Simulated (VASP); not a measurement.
Input:

```xyz
4
Lattice="1.9225 -3.4298 0.0000 1.9225 3.4298 0.0000 0.0000 0.0000 6.4881" Properties=species:S:1:pos:R:3 pbc="T T T"
Zn     1.9225    -1.1433     3.2448
Zn     1.9225     1.1433     0.0008
S      1.9225    -1.1433     5.6763
S      1.9225     1.1433     2.4323
```

The numbers are results of PBE GGA, VASP's PBE PAW potentials (set 64) (plane waves; VASP), not measurements. Numerical set-up: 480 eV cut-off, 6×6×4 Γ-centred mesh, Gaussian smearing of 0.050 eV, potentials Zn S.

Give the stress tensor in GPa (positive for a compressed cell).

```
-1.56   0.00   0.00
 0.00  -4.14   0.00
 0.00   0.00  -4.43
```
The pressure is its mean diagonal, -3.38 GPa.

The compound is ZnS in the wurtzite structure, the high-temperature form. This cell was strained or had an atom moved on purpose.
